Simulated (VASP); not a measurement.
```
CELL_PARAMETERS angstrom
      3.63632     0.00000     0.00000
      0.00000     5.14253     0.00000
      0.00000     0.00000    25.91633
ATOMIC_POSITIONS crystal
  Li 0.00000 0.00000 0.33655
  Li 0.50000 0.50000 0.38424
  Li 0.00000 0.00000 0.47060
  Li 0.50000 0.50000 0.52940
  Li 0.00000 0.00000 0.61576
  Li 0.50000 0.50000 0.66345
  Cl 0.50000 0.00000 0.39424
  Cl 0.00000 0.50000 0.32244
  Cl 0.50000 0.00000 0.53557
  Cl 0.00000 0.50000 0.46443
  Cl 0.50000 0.00000 0.67756
  Cl 0.00000 0.50000 0.60576
```

Level of theory: PBE GGA, VASP's PBE PAW potentials (set 64) (plane waves; VASP). Numerical set-up: PREC = Normal, 450 eV cut-off, 6×4×1 Γ-centred mesh, Gaussian smearing of 0.050 eV, potentials Li_sv Cl.

Question: Estimate the energy per atom (σ→0), band gap (on the k-mesh) with the smallest direct gap where there is one.

Answer: 
```
Quantity                                     Result
-----------------------------------  --------------
band gap (on the k-mesh)                    5.21 eV
smallest direct gap (on the k-mesh)         5.21 eV
energy per atom (σ→0)                -3.640 eV/atom
```

Total energies compare only between runs with the same potentials, cut-off and functional.

The cell is a thin slab with vacuum, built from LiCl (rock salt): (110) face.
